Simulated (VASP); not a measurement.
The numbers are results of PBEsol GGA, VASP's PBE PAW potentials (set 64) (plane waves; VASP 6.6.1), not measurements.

VASP ran on this input.

### POSCAR
```
Li2S
1.0
  0.0000000000   2.7374196950   2.7374196950
  2.7374196950   0.0000000000   2.7374196950
  2.7374196950   2.7374196950   0.0000000000
Li S
2 1
Cartesian
  1.3687098475   1.3687098475   1.3687098475
  4.1061295425   4.1061295425   4.1061295425
  0.0000000000   0.0000000000   0.0000000000
```

### INCAR
```
# general
SYSTEM =Li2S
PREC   =Accurate
ENCUT  =620
LREAL  =F
LASPH  =T

# electronic loop
EDIFF  =1E-6
NELM   =100
ALGO   =Normal

# smearing
ISMEAR =0
SIGMA  =0.05

# functional
GGA    =PS

# ions
IBRION =2
NSW    =40
ISIF   =3
EDIFFG =-0.02
PSTRESS=50

# output
LWAVE  =F
LCHARG =F
```

### KPOINTS
```
Automatic mesh
0
Gamma
7 7 7
0 0 0
```

POTCAR, in this order: Li_sv S (PBE.64 set). Program: vasp_std.

Output

### OSZICAR
```
       N       E                     dE             d eps       ncg     rms          rms(c)
DAV:   1     0.478914649359E+02    0.47891E+02   -0.64666E+03   400   0.134E+03
DAV:   2    -0.694101960748E+01   -0.54832E+02   -0.51967E+02   512   0.230E+02
DAV:   3    -0.123320686750E+02   -0.53910E+01   -0.53733E+01   656   0.600E+01
DAV:   4    -0.125978498599E+02   -0.26578E+00   -0.26555E+00   614   0.134E+01
DAV:   5    -0.126019747629E+02   -0.41249E-02   -0.41247E-02   610   0.172E+00    0.384E+00
DAV:   6    -0.123342249416E+02    0.26775E+00   -0.53960E-01   420   0.340E+00    0.284E+00
DAV:   7    -0.123095421228E+02    0.24683E-01   -0.18044E-01   588   0.215E+00    0.161E+00
DAV:   8    -0.123135224610E+02   -0.39803E-02   -0.25805E-02   530   0.124E+00    0.483E-01
DAV:   9    -0.123130097432E+02    0.51272E-03   -0.20346E-03   530   0.256E-01    0.171E-01
DAV:  10    -0.123132297529E+02   -0.22001E-03   -0.40091E-04   442   0.159E-01    0.780E-02
DAV:  11    -0.123132287661E+02    0.98682E-06   -0.24404E-05   590   0.464E-02    0.211E-02
DAV:  12    -0.123132296533E+02   -0.88713E-06   -0.47135E-06   464   0.162E-02
   1 F= -.11032924E+02 E0= -.11032924E+02  d E =-.110329E+02
```

### OUTCAR
```
------------------------ aborting loop because EDIFF is reached ----------------------------------------
  FORCE on cell =-STRESS in cart. coord.  units (eV):
  Direction    XX          YY          ZZ          XY          YZ          ZX
  --------------------------------------------------------------------------------------
  Total        1.2668237      1.2668237      1.2668237      0.0000000      0.0000000      0.0000000
  in kB       49.4734948     49.4734948     49.4734948      0.0000000      0.0000000      0.0000000
  external PRESSURE =      -0.5265052 kB  Pullay stress =      50.0000000 kB
  volume of cell :       41.03
      direct lattice vectors                 reciprocal lattice vectors
     0.000000000  2.737419695  2.737419695    -0.182653760  0.182653760  0.182653760
     2.737419695  0.000000000  2.737419695     0.182653760 -0.182653760  0.182653760
     2.737419695  2.737419695  0.000000000     0.182653760  0.182653760 -0.182653760
 POSITION                                       TOTAL-FORCE (eV/Angst)
 -----------------------------------------------------------------------------------
      1.36871      1.36871      1.36871        -0.000000      0.000000     -0.000000
      4.10613      4.10613      4.10613        -0.000000     -0.000000      0.000000
      0.00000      0.00000      0.00000         0.000000     -0.000000      0.000000
 -----------------------------------------------------------------------------------
    total drift:                                0.000000     -0.000000      0.000000
  FREE ENERGIE OF THE ION-ELECTRON SYSTEM (eV)
  ---------------------------------------------------
  free  energy   TOTEN  =       -12.3132296533 eV

  energy  without entropy=      -12.3132296533  energy(sigma->0) =      -12.31322965
  enthalpy is  TOTEN    =       -11.0329242442 eV   P V=        1.2803054090

 reached required accuracy - stopping structural energy minimisation
```
(Selected blocks of OUTCAR.)

The compound is Li2S in the antifluorite structure. It was relaxed first under an external pressure of 5 GPa.
